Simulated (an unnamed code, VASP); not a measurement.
# MgO: VASP beside the unnamed code

Wanted: the spread between two codes on one cell, functional and k mesh. The cell is taken from a series of runs on this material, whose earlier steps may have relaxed, scaled, displaced or heated it; both programs get it as it stands.

Method: plane waves, with VASP 6.6.1 beside it; HSE06, in the unnamed code.

### Step 1. The structure

The structure is trigonal, space group R-3m (No. 166). The conventional cell has a = 3.040 Å, b = 3.040 Å, c = 7.249 Å, α = 90.00°, β = 90.00°, γ = 120.00°. Nearest to Mg lie 6 O at 2.13 Å. Nearest to O lie 6 Mg at 2.13 Å. Farther neighbours and most contacts between anions are not listed.

### Step 2. The unnamed code: single point, HSE06

The unnamed code runs on its PAW soft_1 files.

With cell and atoms fixed, the geometry can't cause a difference; cores, projectors, grids and the points listed under the comparison can.

input.yaml reads:

```yaml
crystal:
  lattice:
    - [3.04014876, 0.0, 0.0]
    - [-1.52007438, 2.6328460574, 0.0]
    - [0.0, 0.0, 7.2493182197]
  atoms:
    - { symbol: Mg, position: [0.0, 0.0, 0.0] }
    - { symbol: Mg, position: [0.3333333333, 0.6666666667, 0.3333333333] }
    - { symbol: Mg, position: [0.6666666667, 0.3333333333, 0.6666666667] }
    - { symbol: O, position: [0.0, 0.0, 0.5] }
    - { symbol: O, position: [0.3333333333, 0.6666666667, 0.8333333333] }
    - { symbol: O, position: [0.6666666667, 0.3333333333, 0.1666666667] }
kpoints:
  mp_grid: { grid: [7, 7, 3] }
scf:
  occupations: { method: fermi_dirac, width: 0.02 }
hamiltonian:
  xc: hse06
  pseudopotentials: { kind: paw, paw: { folder: soft_1 } }
basis:
  ecutwfc: 600
output:
  forces: true
  stress: true
  write_density: true
  write_potential: true
  elf: true
  volumetric_format: npy
```

Launch:

```console
$ dft run input.yaml --threads 4 --pin off --max-ram 18432MiB --backend cpu --events-out ev --progress --plain --runs-dir out
```

Numbers of over 12 decimals in the logs are rounded to 6 here.

Output:

```text
Warning: output.stress: scf.convergence.dr2_threshold = 1e-7 eV (the SCF's general default) is looser than the 6e-10 eV advised for a printed stress (1e-10 eV for each atom of the cell: 6). What an SCF threshold leaves in a stress goes as its square root, and in the free energy as the threshold itself, and one threshold admits the most on a small cell: [figures from the program's tests cut] Set scf.convergence.dr2_threshold to 6e-10 eV or tighter. The threshold is an SCF's pass mark: one that does not reach it within its budget of iterations ends unconverged, or closes short of it on a stop that the run arms, and scf.convergence.dr2_threshold's page says what that costs each kind of run
Warning: output.stress: scf.exx.energy_threshold = 1e-6 eV is looser than the 6e-8 eV advised for a stress under a hybrid functional (1e-8 eV for each atom of the cell: 6). Every SCF of the exchange loop can meet its threshold on dr2 while the loop round them stops early: no threshold on dr2 bounds what that leaves in the stress. Set scf.exx.energy_threshold to 6e-8 eV or tighter. The threshold is the loop's pass mark: a loop that does not reach it within its budget of cycles ends unconverged, and scf.exx.energy_threshold's page has the law
Engine: dft, aarch64-unknown-linux-gnu
Pseudopotentials: kind: paw
Pseudopotential: Mg, paw, valence charge 10, recommended cutoff 420 eV (normal), soft_1/Mg.paw
Pseudopotential: O, paw, valence charge 6, recommended cutoff 420 eV (normal), soft_1/O.paw
Functional definition: HSE06
  parameter a = 0.25
  parameter omega = 0.11/bohr
  exchange = pbe_x - a*pbe_x_sr(omega) + a*exact_x_sr(omega)
  correlation = pbe_c
Crystal: 6 atoms, lattice volume = 58.025 Å³
Basis set: ecut = 600 eV, 1925 PW (Γ), exchange–correlation on 50×50×120 points (8 copies of the dense FFT grid, shifted against one another)
Bands: 30, of which v1, the nominal top of the filled ones, is band 24 counted from 1 (23 counted from 0)
Symmetry: 36 space group operations
Space group: R-3m (ITA 166), of the structure as read, at distance tolerance 3.9e-5 Å
k-points: 20 of 147
Non-local potential: Mg, projectors of the file, l = 0: 3, l = 1: 2, l = 2: 1
Non-local potential: O, projectors of the file, l = 0: 2, l = 1: 2, l = 2: 1
PAW form: soft (Blöchl's): semilocal exchange-correlation on the pseudo side does not see the compensation charge
PAW frozen core: Mg, regenerated for the run's functional, and the local potential with it (the file was generated under x = pbe(κ = 0.804, μ = 0.219515), c = pbe(β = 0.066725))
PAW frozen core: O, regenerated for the run's functional, and the local potential with it (the file was generated under x = pbe(κ = 0.804, μ = 0.219515), c = pbe(β = 0.066725))
PAW one-centre angular grid: Mg, 110 points (default); XC on 96 Gauss nodes
PAW one-centre angular grid: O, 110 points (default); XC on 96 Gauss nodes
Initial density: superposition of atomic densities (chi_scale 0.1, normalization cell, long waves kept (reshape's long-wave potential 0.00 eV rms))
Initial wavefunctions: pseudopotential atomic-orbital guess
Functional: x = pbe(κ = 0.804, μ = 0.219515), c = pbe(β = 0.066725), warm-up for x = pbe(κ = 0.804, μ = 0.219515) + 0.25 (exact − pbe) at short range (hse, ω = 0.207870 Å⁻¹), c = pbe(β = 0.066725); HSE06 as pw.x's `hse` composes it (authors' and Libxc's form: `xc: wpbeh`)
SCF iter   1: F=—  HF=-7482.232771 eV  |F-HF|=—  |Δ(HF+E_count)|=         —  Δρ=7.08e-2  dr2=1.51e0  ethr=1.00e-1  ⟨swp⟩=6.1  Hψ=1798  notcnv=0
preconditioner: auto → none  [insulator: Δε(μ)=3.902 eV  Ē_g=15.452 eV  σ=0.020 eV  W_gap=1.00  n_scr=24 (ndim 8)  ℏωp=23.9 eV  f_vac=0.000  D(μ)=0.00/eV (n_scr^D=0)]
SCF iter   2: F=—  HF=-7482.259387 eV  |F-HF|=—  |Δ(HF+E_count)|=   2.66e-2  Δρ=2.75e-2  dr2=2.67e-1  ethr=3.14e-3  ⟨swp⟩=3.9  Hψ=1548  notcnv=0  defer=12
iter 3 solved again at ethr=2.21e-5 eV; its pass at ethr=5.57e-4 eV (dr2=1.06e-2 eV) is discarded
SCF iter   3: F=—  HF=-7482.406932 eV  |F-HF|=—  |Δ(HF+E_count)|=   1.48e-1  Δρ=5.53e-3  dr2=1.05e-2  ethr=2.21e-5  ⟨swp⟩=4.8  Hψ=2762  notcnv=0  defer=11
SCF iter   4: F=-7482.418305 eV  HF=-7482.418315 eV  |F-HF|=1.05e-5  |Δ(HF+E_count)|=   1.14e-2  Δρ=5.62e-4  dr2=1.81e-4  ethr=2.19e-5  ⟨swp⟩=3.4  Hψ=1477  notcnv=0  defer=7
SCF 1 stopped early in 4 iterations: F = -7482.418305 eV  dr2 = 1.81e-4
  greatest PAW one-centre occupation: 1.000 electrons in one spin orbital (limit 2), on the Mg atom at site 2 (counted from 0), in its partial waves of l = 0
Initial density: handed on by an earlier stage of this run
Initial wavefunctions: those handed on with the density
Functional: x = pbe(κ = 0.804, μ = 0.219515) + 0.25 (exact − pbe) at short range (hse, ω = 0.207870 Å⁻¹), c = pbe(β = 0.066725); HSE06 as pw.x's `hse` composes it (authors' and Libxc's form: `xc: wpbeh`)
Exchange kernel: α = 0.2500, screened, ω = 0.2079 Å⁻¹, Wigner–Seitz truncation, v(0) = 1045.9797 eV·Å³, q-mesh 7×7×3, nearest image of the exchange supercell L = 21.28 Å, pair-density grid 24×24×45, without the augmentation charges, whose exchange is taken in its separable form by FFT convolution over the k-point mesh (sized by the pseudopotential files, 24×24×60 at the most), smooth part of the exact exchange by density-matrix convolution
Frozen-core exchange: fock
SCF iter   1: F=—  HF=-7482.977824 eV  |F-HF|=—  |Δ(HF+E_count)|=         —  Δρ=8.47e-3  dr2=2.33e-2  ethr=3.77e-6  ⟨swp⟩=6.1  Hψ=2549  notcnv=0
preconditioner: auto → none  [insulator: Δε(μ)=5.957 eV  Ē_g=17.990 eV  σ=0.020 eV  W_gap=1.00  n_scr=24 (ndim 8)  ℏωp=23.9 eV  f_vac=0.000  D(μ)=0.00/eV (n_scr^D=0)]
SCF iter   2: F=—  HF=-7482.969408 eV  |F-HF|=—  |Δ(HF+E_count)|=   8.42e-3  Δρ=3.54e-3  dr2=3.33e-3  ethr=3.77e-6  ⟨swp⟩=3.3  Hψ=1721  notcnv=0
SCF iter   3: F=—  HF=-7482.978934 eV  |F-HF|=—  |Δ(HF+E_count)|=   9.53e-3  Δρ=1.46e-3  dr2=1.38e-3  ethr=3.77e-6  ⟨swp⟩=4.0  Hψ=1525  notcnv=0  defer=2
SCF iter   4: F=—  HF=-7482.978538 eV  |F-HF|=—  |Δ(HF+E_count)|=   3.97e-4  Δρ=7.09e-5  dr2=1.40e-5  ethr=2.78e-6  ⟨swp⟩=3.0  Hψ=1297  notcnv=0
SCF iter   5: F=—  HF=-7482.978628 eV  |F-HF|=—  |Δ(HF+E_count)|=   8.98e-5  Δρ=1.69e-4  dr2=1.59e-5  ethr=2.28e-9  ⟨swp⟩=4.6  Hψ=2241  notcnv=0
SCF iter   6: F=-7482.978624 eV  HF=-7482.978623 eV  |F-HF|=3.82e-7  |Δ(HF+E_count)|=   4.11e-6  Δρ=1.19e-5  dr2=5.13e-7  ethr=2.28e-9  ⟨swp⟩=4.0  Hψ=1504  notcnv=0
SCF 2 stopped early in 6 iterations: F = -7482.978624 eV  dr2 = 5.13e-7
hybrid outer 1: dexx = +1.123e-2 eV, tail = 1.01e-4 eV
Exchange kernel: α = 0.2500, screened, ω = 0.2079 Å⁻¹, Wigner–Seitz truncation, v(0) = 1045.9797 eV·Å³, q-mesh 7×7×3, nearest image of the exchange supercell L = 21.28 Å, pair-density grid 24×24×45, without the augmentation charges, whose exchange is taken in its separable form by FFT convolution over the k-point mesh (sized by the pseudopotential files, 24×24×60 at the most), smooth part of the exact exchange by density-matrix convolution
Frozen-core exchange: fock
SCF iter   1: F=—  HF=-7482.978499 eV  |F-HF|=—  |Δ(HF+E_count)|=         —  Δρ=5.48e-5  dr2=1.10e-6  ethr=1.05e-6  ⟨swp⟩=4.6  Hψ=1275  notcnv=0
preconditioner: auto → none  [insulator: Δε(μ)=5.988 eV  Ē_g=17.982 eV  σ=0.020 eV  W_gap=1.00  n_scr=24 (ndim 8)  ℏωp=23.9 eV  f_vac=0.000  D(μ)=0.00/eV (n_scr^D=0)]
SCF iter   2: F=—  HF=-7482.978499 eV  |F-HF|=—  |Δ(HF+E_count)|=   5.66e-7  Δρ=2.81e-5  dr2=2.92e-7  ethr=2.14e-9  ⟨swp⟩=4.0  Hψ=1900  notcnv=0
SCF iter   3: F=—  HF=-7482.978499 eV  |F-HF|=—  |Δ(HF+E_count)|=   6.60e-9  Δρ=5.83e-6  dr2=5.53e-8  ethr=4.54e-10  ⟨swp⟩=3.7  Hψ=1350  notcnv=0
SCF iter   4: F=—  HF=-7482.978500 eV  |F-HF|=—  |Δ(HF+E_count)|=   3.78e-7  Δρ=5.79e-6  dr2=1.54e-8  ethr=1.71e-11  ⟨swp⟩=4.3  Hψ=2185  notcnv=0  defer=1
SCF iter   5: F=-7482.978500 eV  HF=-7482.978500 eV  |F-HF|=4.37e-10  |Δ(HF+E_count)|=   8.95e-9  Δρ=1.02e-6  dr2=3.62e-9  ethr=1.71e-11  ⟨swp⟩=3.2  Hψ=1524  notcnv=0
SCF 3 converged in 5 iterations: F = -7482.978500 eV  dr2 = 3.62e-9
  Residual-converged pass: ⟨swp⟩=3.0  Hψ=871  notcnv=0  max |occ|·‖R‖ = 2.4e-6 eV (tolerance 2.4e-6 eV)  dr2=3.62e-9  dr2_onsite=3.38e-10  max |Δocc| = 0.0e0
hybrid outer 2: dexx = +3.490e-7 eV, tail = 5.39e-8 eV, Δε = 1.47e-3 eV (about 6.84e-5 eV left of the loop's levels)
hybrid SCF converged: 2 outer / 11 inner (+4 warm-up), last move |dexx| = 3.49e-7 eV, tail = 5.39e-8 eV
Stability not checked: this state was not tested for a lower state beside it, because the functional holds exact exchange (a hybrid, or Hartree-Fock), whose exchange loop this test does not read (fock_operator; see scf.lower_state_search)
Free energy (F): -7482.978500 eV
Frozen-core exchange: fock
Harris-Foulkes:  -7482.978500 eV  (|F-HF|=4.37e-10)
Internal energy: -7482.978500 eV  (E = F + TS)
E sigma→0 (E₀):  -7482.978500 eV
Fermi energy:    9.516175 eV
--- Per-component energies (eV) ---
  E_band       = -1044.305014
  E_kinetic    = 730.867610
  E_local      = -5144.719526  (includes V_loc(G=0)·N_el)
  E_nonlocal   = 734.391080
  E_hartree    = 1711.851224
  E_xc         = -242.964904
  E_vxc        = -308.317640  (∫ρ·V_xc dr)
  E_exx        = -214.101524  (= α·E_x^exact, valence–valence)
  E_paw        = -1234.349886  (= ΣΔE_a)
  E_vpaw       = -52.027863  (= ΣTr[D̂ρ^β])
  E_aug_tail   = 0.000529  (compensation charges beyond the density's cutoff)
  E_ewald      = -3823.768481
  E_core_change = -0.184622  (= ΣΔE_core)
  E_smearing   = -0.000000  (= −TS)
  E_closure    = -0.000000  (closes the sum)
  Σ components = -7482.978500   (vs F -7482.978500, Δ=-9.09e-13)
--- Forces (eV/Å), atoms counted from 1 ---
  atom   1  Mg     0.00000000     0.00000000     0.00000000
  atom   2  Mg     0.00000000     0.00000000     0.00000000
  atom   3  Mg    -0.00000000     0.00000000    -0.00000000
  atom   4  O      0.00000000     0.00000000     0.00000000
  atom   5  O      0.00000000     0.00000000     0.00000000
  atom   6  O      0.00000000     0.00000000     0.00000000
  max |Σ_I F_I| component: 1.32e-24 eV/Å
--- Stress (GPa, compression-positive) ---
       -8.979656      -0.000000      -0.000000
        0.000000      -8.979656       0.000000
       -0.000000       0.000000      -1.308140
  P = ⅓ Tr σ = -6.4225 GPa (-64.225 kbar)
--- Band table (eV; the first three rows and the last of 20) ---
  k-point 0: bands = [... 20 lower, 5.7860, 6.3384, 6.3384, 6.5227, 12.5095, 15.4991, 15.4991]
  k-point 1: bands = [... 20 lower, 6.0249, 6.0249, 6.2471, 6.2471, 13.2726, 14.6467, 15.6749]
  k-point 2: bands = [... 20 lower, 5.5298, 5.7870, 6.1780, 6.3813, 13.5738, 16.3063, 16.3615]
  k-point 19: bands = [... 20 lower, 4.1807, 4.8930, 5.3763, 5.4576, 18.0992, 18.1407, 19.2392]
  guard bands above this table: 3 of the run's 30 bands. The solve was not asked for them (output.publish_guard_bands: true or output.eigenvalues: true publishes all)
```

Together with a second run for the bands (not shown), it took 11 min on 4 threads of Arm Neoverse V1, shared host.

The run ends at a pressure of -6.42 GPa.

(Part 1 of 2 ends here.)

[Lines on the potential files, build, host, timing and source positions are cut from VASP's logs without a mark.]

[Logs are printed without paths, hosts, clocks, repeated set-up lines and the standing remarks that a program may print on its own settings, such as how far it seeks lower states.]

[Hosts, paths, dates, database ids (printed as entryN), source tags and the programs' standing remarks are cut or masked in the printed files.]

[VASP runs that did not converge can be left out without a line of their own.]
